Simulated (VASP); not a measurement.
Given:

```yaml
crystal:
  lattice:
    - [2.28385, -3.95574, 0.00000]
    - [2.28385, 3.95574, 0.00000]
    - [0.00000, 0.00000, 7.24096]
  atoms:
    - { symbol: Mg, position: [0.00000, 0.00000, 0.00000] }
    - { symbol: Mg, position: [0.33333, 0.66667, 0.63370] }
    - { symbol: Mg, position: [0.66667, 0.33333, 0.36630] }
    - { symbol: Sb, position: [0.33333, 0.66667, 0.22832] }
    - { symbol: Sb, position: [0.66667, 0.33333, 0.77168] }
```

The numbers are results of r2SCAN meta-GGA, VASP's PBE PAW potentials (set 64) (plane waves; VASP 6.6.1), not measurements. Run with 400 eV cut-off, 13×13×7 Γ-centred mesh, Gaussian smearing of 0.010 eV, potentials Mg Sb.

Task: What does the run give for the energy per atom (σ→0)?

Result: 
- energy per atom (σ→0): -13.252 eV/atom

Total energies compare only between runs with the same potentials, cut-off and functional.

The compound is Mg3Sb2 in the a-la2o3 structure. It was relaxed first.
